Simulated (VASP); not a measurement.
# H8CO6 in VASP: further runs

The runs below take H8CO6 through single point, molecular dynamics, with PBE.

Everything below comes from runs of VASP 6.6.1. Logs are shortened: lines on timing, memory, paths and dates and some standing lists are left out, and cuts for length are marked.

### 1 The cell of the first run

The cell holds a disordered packing, 15 atoms: a = 5.708 Å, b = 5.708 Å, c = 5.708 Å, α = 90.00°, β = 90.00°, γ = 90.00°.

### 2 Single point, PBE

INCAR reads:

```
SYSTEM = H8CO6
PREC = Accurate ; ENCUT = 520
EDIFF = 1E-6 ; ISMEAR = -1
SIGMA = 0.05 ; LREAL = Auto
LASPH = .TRUE. ; NELM = 100
ALGO = Normal ; ISIF = 2
LWAVE = .FALSE. ; LCHARG = .FALSE.
GGA = PE ; NBANDS = 37
```

KPOINTS reads:

```
regular mesh
0
G
  1 1 1
  0 0 0
```

POSCAR reads:

```
H8CO6
1.0
    5.7082670000      0.0000000000      0.0000000000
    0.0000000000      5.7082670000      0.0000000000
    0.0000000000      0.0000000000      5.7082670000
O H C
6 8 1
Direct
    0.4395729912      0.1344015618      0.2364115063
    0.1077735151      0.8401849458      0.5134483023
    0.7068169726      0.5340850384      0.2702221182
    0.6502498920      0.8134868253      0.8130488640
    0.1690705778      0.5325258962      1.0301199996
   -0.0853323785      0.2675242766      0.8712101238
    0.4879414365      0.0303769953      0.1068100003
    0.3380710818      0.0437610925      0.3374754545
    0.2061221033      0.7489488491      0.6149502117
    0.0246659801      0.7072023786      0.4484373278
    0.6477272349      0.3659254201      0.2816616672
    0.6409475941      0.6139166230      0.1343314880
    0.6204685240      0.7383852227      0.6554003168
    0.7945143421      0.8935987052      0.7786251064
    0.0407654372      0.4015229140      0.9507789317
```

Potentials or basis: VASP PAW PBE potentials, release 64 (O, H, C).

Command:

```console
> cat potpaw_PBE.64/O/POTCAR potpaw_PBE.64/H/POTCAR potpaw_PBE.64/C/POTCAR > POTCAR
> mpirun -np 1 vasp_gam > vasp.out
```

OUTCAR:

```text
SYSTEM = H8CO6
   PREC = Accurate
   ENCUT = 520
   EDIFF = 1E-6
   ISMEAR = -1
   LREAL = Auto
   LASPH = .TRUE.
   NELM = 100
   ISIF = 2
   GGA = PE

 ion  position               nearest neighbor table
   1  0.440  0.134  0.236-   8 0.97   7 0.99
   2  0.108  0.840  0.513-   9 0.96  10 0.97
   3  0.707  0.534  0.270-  12 0.98  11 1.02
   4  0.650  0.813  0.813-  14 0.96  13 1.01
   5  0.169  0.533  0.030-  15 1.14
   6  0.915  0.268  0.871-  15 1.14
   7  0.488  0.030  0.107-   1 0.99
   8  0.338  0.044  0.337-   1 0.97
   9  0.206  0.749  0.615-   2 0.96
  10  0.025  0.707  0.448-   2 0.97
  11  0.648  0.366  0.282-   3 1.02
  12  0.641  0.614  0.134-   3 0.98
  13  0.620  0.738  0.655-   4 1.01
  14  0.795  0.894  0.779-   4 0.96
  15  0.041  0.402  0.951-   5 1.14   6 1.14

  LATTYP: Found a simple cubic cell.
 ALAT       =     5.7082670000

  Lattice vectors:

 A1 = (   5.7082670000,   0.0000000000,   0.0000000000)
 A2 = (   0.0000000000,   5.7082670000,   0.0000000000)
 A3 = (   0.0000000000,   0.0000000000,   5.7082670000)

Analysis of symmetry for initial positions (statically):
=====================================================================
 Subroutine PRICEL returns:
 Original cell was already a primitive cell.

 Routine SETGRP: Setting up the symmetry group for a
 simple cubic supercell.

 Subroutine GETGRP returns: Found  1 space group operations
 (whereof  1 operations were pure point group operations)
 out of a pool of 48 trial point group operations.

The static configuration has the point symmetry C_1 .

Analysis of symmetry for dynamics (positions and initial velocities):
=====================================================================
 Subroutine PRICEL returns:
 Original cell was already a primitive cell.

 Routine SETGRP: Setting up the symmetry group for a
 simple cubic supercell.

 Subroutine GETGRP returns: Found  1 space group operations
 (whereof  1 operations were pure point group operations)
 out of a pool of 48 trial point group operations.

The dynamic configuration has the point symmetry C_1 .

 Subroutine INISYM returns: Found  1 space group operations
 (whereof  1 operations are pure point group operations),
 and found     1 'primitive' translations

----------------------------------------------------------------------------------------

                                     Primitive cell

  volume of cell :     186.0000

  direct lattice vectors                    reciprocal lattice vectors
     5.708267000  0.000000000  0.000000000     0.175184517  0.000000000  0.000000000
     0.000000000  5.708267000  0.000000000     0.000000000  0.175184517  0.000000000
     0.000000000  0.000000000  5.708267000     0.000000000  0.000000000  0.175184517

  length of vectors
     5.708267000  5.708267000  5.708267000     0.175184517  0.175184517  0.175184517

  position of ions in fractional coordinates (direct lattice)
     0.439572991  0.134401562  0.236411506
     0.107773515  0.840184946  0.513448302
     0.706816973  0.534085038  0.270222118
     0.650249892  0.813486825  0.813048864
     0.169070578  0.532525896  0.030120000
     0.914667622  0.267524277  0.871210124
     0.487941437  0.030376995  0.106810000
     0.338071082  0.043761092  0.337475455
     0.206122103  0.748948849  0.614950212
     0.024665980  0.707202379  0.448437328
     0.647727235  0.365925420  0.281661667
     0.640947594  0.613916623  0.134331488
     0.620468524  0.738385223  0.655400317
     0.794514342  0.893598705  0.778625106
     0.040765437  0.401522914  0.950778932

  ion indices of the primitive-cell ions
   primitive index   ion index
                 1           1
                 2           2
                 3           3
                 4           4
                 5           5
                 6           6
                 7           7
                 8           8
                 9           9
                10          10
                11          11
                12          12
                13          13
                14          14
                15          15

----------------------------------------------------------------------------------------

 KPOINTS: regular mesh

Automatic generation of k-mesh.
 Grid dimensions read from file:
 generate k-points for:    1    1    1

 Generating k-lattice:

  Cartesian coordinates                     Fractional coordinates (reciprocal lattice)
     0.175184517  0.000000000  0.000000000     1.000000000  0.000000000  0.000000000
     0.000000000  0.175184517  0.000000000     0.000000000  1.000000000  0.000000000
     0.000000000  0.000000000  0.175184517     0.000000000  0.000000000  1.000000000

  Length of vectors
     0.175184517  0.175184517  0.175184517

  Shift w.r.t. Gamma in fractional coordinates (k-lattice)
     0.000000000  0.000000000  0.000000000

 Subroutine IBZKPT returns following result:
 ===========================================

 Found      1 irreducible k-points:

 Following reciprocal coordinates:
            Coordinates               Weight
  0.000000  0.000000  0.000000      1.000000
   k-points           NKPTS =      1   k-points in BZ     NKDIM =      1   number of bands    NBANDS=     37
   number of dos      NEDOS =    301   number of ions     NIONS =     15
   total plane-waves  NPLWV =  74088
   dimension x,y,z NGX =    42 NGY =   42 NGZ =   42
   dimension x,y,z NGXF=    84 NGYF=   84 NGZF=   84
   ions per type =               6   8   1
   NGX,Y,Z   is equivalent  to a cutoff of  12.23, 12.23, 12.23 a.u.
   NGXF,Y,Z  is equivalent  to a cutoff of  24.46, 24.46, 24.46 a.u.
 SYSTEM =  H8CO6
   PREC   = accura    normal or accurate (medium, high low for compatibility)
   ISTART =      0    job   : 0-new  1-cont  2-samecut
   ICHARG =      2    charge: 1-file 2-atom 10-const
   ISPIN  =      1    spin polarized calculation?
   LNONCOLLINEAR =      F non collinear calculations
   LSORBIT =      F    spin-orbit coupling
   LASPH  =      T    aspherical Exc in radial PAW
   ENCUT  =  520.0 eV  38.22 Ry    6.18 a.u.  10.61 10.61 10.61*2*pi/ulx,y,z
   NELM   =    100;   NELMIN=  2; NELMDL= -5     # of ELM steps
   EDIFF  = 0.1E-05   stopping-criterion for ELM
   LREAL  =      T    real-space projection
   EDIFFG = 0.1E-04   stopping-criterion for IOM
   NSW    =      0    number of steps for IOM
   IBRION =     -1    ionic relax: 0-MD 1-quasi-New 2-CG
   NFREE  =      0    steps in history (QN), initial steepest desc. (CG)
   ISIF   =      2    stress and relaxation
   ISYM   =      2    0-nonsym 1-usesym 2-fastsym
   POTIM  = 0.5000    time-step for ionic-motion
   TEBEG  =    0.0;   TEEND  =   0.0 temperature during run
   PSTRESS=    0.0 pullay stress
   NELECT =      48.0000    total number of electrons
   NUPDOWN=      -1.0000    fix difference up-down
   EMIN   =  10.00;   EMAX   =-10.00  energy-range for DOS
   EFERMI =   0.00;   METHOD = LEGACY
   ISMEAR =    -1;   SIGMA  =   0.05  broadening in eV -4-tet -1-fermi 0-gaus
   EFERMI_NEDOS =   21; number of points for ismear=-14 and -15
   IALGO  =     38    algorithm
   IMIX   =      4    mixing-type and parameters
     AMIX     =   0.40;   BMIX     =  1.00
     AMIX_MAG =   1.60;   BMIX_MAG =  1.00
  volume/ion in A,a.u.               =      12.40        83.68
  Fermi-wavevector in a.u.,A,eV,Ry     =   1.042280  1.969623 14.780649  1.086347
  Thomas-Fermi vector in A             =   2.176938
   LORBIT       =      0    0 simple, 1 ext, 2 COOP (PROOUT), +10 PAW based schemes
   GGA     = PE    functional components
   LHFCALC =     F    Hartree Fock is set to
   AEXX    =    0.0000 exact exchange contribution
   IVDW    =     0    specifies the selected vdW correction
   LEPSILON=     F    determine dielectric tensor
   LRPA    =     F    only Hartree local field effects (RPA)
 non-spin polarized calculation
  energy-cutoff  :      520.00
  volume of cell :      186.00
 maximum number of plane-waves:      2473
 NGX is ok and might be reduce to    42
   NGX = 21   NGY = 21   NGZ = 21

 number of electron      48.0000000 magnetization

 Free energy of the ion-electron system (eV)
  ---------------------------------------------------
  ext. energy  EPLUGINS =         0.00000000
  ---------------------------------------------------
  free energy    TOTEN  =       -80.90264318 eV

  energy without entropy =      -80.90264318  energy(sigma->0) =      -80.90264318

 E-fermi :  -2.3732     XC(G=0):  -6.6137

 val. band max:       -3.6629616155   @ k =   0.0000   0.0000   0.0000
 cond. band min:       0.8645067967   @ k =   0.0000   0.0000   0.0000
 fundamental gap:      4.5274684122
 Fermi energy:        -2.3731531963

 k-point     1 :       0.0000    0.0000    0.0000
  band No.  band energies     occupation
      1     -26.1192      2.00000
      2     -25.1225      2.00000
      3     -22.7631      2.00000
      4     -22.1903      2.00000
      5     -21.9230      2.00000
      6     -21.1946      2.00000
[... 28 lines left out ...]
     35       7.4551      0.00000
     36       7.8250      0.00000
 [bands above 36 left out]

------------------------ aborting loop because EDIFF is reached ----------------------------------------

  FORCE on cell =-STRESS in cart. coord.  units (eV):
  Direction    XX          YY          ZZ          XY          YZ          ZX
  --------------------------------------------------------------------------------------
  -------------------------------------------------------------------------------------
  Total        5.0065164      2.4037306     -0.1080606      3.8847073      1.4910359      2.8740884
  in kB       43.1254249     20.7053957     -0.9308184     33.4623202     12.8435723     24.7569913
  external PRESSURE =      20.9666674 kB  Pullay stress =       0.0000000 kB

 VOLUME and BASIS-vectors are now :
 -----------------------------------------------------------------------------
  energy-cutoff  :      520.00
  volume of cell :      186.00
      direct lattice vectors                 reciprocal lattice vectors
     5.708267000  0.000000000  0.000000000     0.175184517  0.000000000  0.000000000
     0.000000000  5.708267000  0.000000000     0.000000000  0.175184517  0.000000000
     0.000000000  0.000000000  5.708267000     0.000000000  0.000000000  0.175184517

 POSITION                                       TOTAL-FORCE (eV/Angst)
 -----------------------------------------------------------------------------------
      2.50920      0.76720      1.34950         0.622537     -0.077860     -0.813099
      0.61520      4.79600      2.93090        -0.081628     -0.099365      0.049645
      4.03470      3.04870      1.54250         0.262695     -0.838082      0.976884
      3.71180      4.64360      4.64110        -0.842527     -0.951999     -1.217028
      0.96510      3.03980      0.17193         2.581930      2.755907      1.185288
      5.22117      1.52710      4.97310        -2.156435     -2.454423     -1.606733
      2.78530      0.17340      0.60970        -0.238103      0.227833      0.419162
      1.92980      0.24980      1.92640        -0.384333     -0.497896      0.250509
      1.17660      4.27520      3.51030         0.918207      0.203435      0.880083
      0.14080      4.03690      2.55980        -0.890391     -0.038328     -1.050165
      3.69740      2.08880      1.60780        -0.173770      1.477901     -0.447848
      3.65870      3.50440      0.76680        -0.139136     -0.402446     -0.132637
      3.54180      4.21490      3.74120         0.103968      0.390919      1.220740
      4.53530      5.10090      4.44460         0.696623      0.554793      0.027863
      0.23270      2.29200      5.42730        -0.279639     -0.250389      0.257336
 -----------------------------------------------------------------------------------
    total drift:                               -0.005440      0.011940     -0.000407

  FREE ENERGIE OF THE ION-ELECTRON SYSTEM (eV)
  ---------------------------------------------------
  free  energy   TOTEN  =       -80.9026431835 eV

  energy  without entropy=      -80.9026431835  energy(sigma->0) =      -80.90264318
```

Wall time 24 s (1 thread of Intel Xeon 8259CL, shared host); peak memory 0.24 GiB.

What came out:

```yaml
Free_energy: -80.9026 eV
Pressure: 2.1 GPa
Largest_force: 3.958 eV/Å
```

Forces in eV/Å, atoms in the order of the input:
```
O    0.623 -0.078 -0.813
O   -0.082 -0.099  0.050
O    0.263 -0.838  0.977
O   -0.843 -0.952 -1.217
O    2.582  2.756  1.185
O   -2.156 -2.454 -1.607
H   -0.238  0.228  0.419
H   -0.384 -0.498  0.251
H    0.918  0.203  0.880
H   -0.890 -0.038 -1.050
H   -0.174  1.478 -0.448
H   -0.139 -0.402 -0.133
H    0.104  0.391  1.221
H    0.697  0.555  0.028
C   -0.280 -0.250  0.257
```

Stress tensor (GPa, compression positive):
```
 4.31  3.35  2.48
 3.35  2.07  1.28
 2.48  1.28 -0.09
```

Caveat: the k points lie up to 1.10 Å⁻¹ apart.

### 3 Single point, PBE

This run uses another cell than the first one, of 11.45 Å³/atom.

INCAR reads:

```
SYSTEM = H8CO6
PREC = Accurate
ENCUT = 520
EDIFF = 1E-6
ISMEAR = -1
SIGMA = 0.05
LREAL = Auto
LASPH = .TRUE.
NELM = 100
ALGO = Normal
ISIF = 2
LWAVE = .FALSE.
LCHARG = .FALSE.
GGA = PE
NBANDS = 37
```

KPOINTS is that of step 2.

POSCAR reads:

```
H8CO6
1.0
    5.7545110000      0.0000000000      0.0000000000
    0.0000000000      5.5656040000      0.0000000000
    0.0000000000      0.0000000000      5.3643360000
O H C
6 8 1
Direct
    0.4390816179      0.1369842339      0.1888770577
    0.1263704249      0.9170433254      0.4819795031
    0.7325731066      0.4978974429      0.4314047442
    0.6427479242      0.8422266478      0.8091588595
    0.2562685170      0.5884716196      0.9841851815
   -0.0072117335      0.2700156174      0.9697938384
    0.4926917335      0.0262864552      0.0642950031
    0.3698837312      0.0203751471      0.3098426348
    0.2238939156      0.8959854133      0.6286891798
    0.0725343995      0.7507361285      0.4418813437
    0.6715079700      0.3424246497      0.3737834468
    0.6627322461      0.6069422115      0.3121355560
    0.6734542692      0.6791715688      0.7186909992
    0.7580313948      0.9486301936      0.7312554620
    0.1122597559      0.4340409415      0.9748084385
```

Potentials or basis: VASP PAW PBE potentials, release 64 (O, H, C).

Command:

```console
> cat potpaw_PBE.64/O/POTCAR potpaw_PBE.64/H/POTCAR potpaw_PBE.64/C/POTCAR > POTCAR
> mpirun -np 1 vasp_gam > vasp.out
```

It took 26 s on 1 thread of Intel Xeon 8259CL, shared host; peak memory 0.24 GiB.

Results (log left out):

```yaml
Free_energy: -80.9263 eV
Pressure: 0.1 GPa
Largest_force: 4.421 eV/Å
```

Forces in eV/Å, atoms in the order of the input:
```
O    0.088 -0.195  1.341
O   -0.405 -1.111 -0.067
O    0.204  0.077  0.170
O    0.674 -1.456 -1.144
O   -1.439 -0.490 -0.176
O   -2.416 -2.122 -0.388
H    0.670 -0.448 -1.063
H   -0.374  0.810 -0.362
H    0.068 -0.126  0.377
H    0.269  0.926  0.175
H   -0.144 -0.235 -0.082
H   -0.113  0.269 -0.221
H   -0.542  1.753  0.754
H   -0.110 -0.220  0.229
C    3.569  2.568  0.459
```

Stress tensor (GPa, compression positive):
```
 0.44  0.78 -0.76
 0.78 -0.96 -0.78
-0.76 -0.78  0.94
```

Levels at points of the mesh, in eV from the Fermi level:
```csv
k point,band 22,band 23,band 24,band 25,band 26,band 27
"(0.00, 0.00, 0.00)",-1.98,-1.58,-1.30,3.12,5.22,5.31
```

Caveat: the k points lie up to 1.17 Å⁻¹ apart; the atoms stand as in a frame of molecular dynamics.

[end of part 1 of 2]
